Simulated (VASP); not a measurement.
A convergence study with VASP on Ni (fcc): one setting is varied, all else stays as given below, so the limit is that of these other settings.

```
CELL_PARAMETERS angstrom
      0.00000     1.76000     1.76000
      1.76000     0.00000     1.76000
      1.76000     1.76000     0.00000
ATOMIC_POSITIONS crystal
  Ni 0.00000 0.00000 0.00000
```
Starting moments (μB, in the order of the record's atoms Ni): 0.8.

Level of theory: PBE GGA, VASP's PBE PAW potentials (set 64) (plane waves; VASP). The tightest run used: 550 eV cut-off, 24×24×24 Monkhorst-Pack mesh, first-order Methfessel-Paxton smearing of 0.10 eV, potentials Ni.

```tsv
setting	E (eV/atom)	pressure (GPa)	moment (μB)	irreducible k-points
1×1×1 mesh	-16.4262	-74.46	2.000	1
2×2×2 mesh	-5.6414	-4.06	0.500	2
3×3×3 mesh	-5.3384	7.06	1.111	4
4×4×4 mesh	-5.4882	-0.31	0.688	10
5×5×5 mesh	-5.3984	3.51	0.944	10
```

Q: These are the cheaper rows. Estimate the results at 24×24×24 mesh, and how far the last row shown lies from them.

A: 
```tsv
quantity	tightest run	last row shown is off by
E (eV/atom)	-5.4701	0.0717
pressure (GPa)	-0.38	3.89
moment (μB)	0.632	0.312
```

The compound is Ni in the fcc structure. The cell was not relaxed at this level.
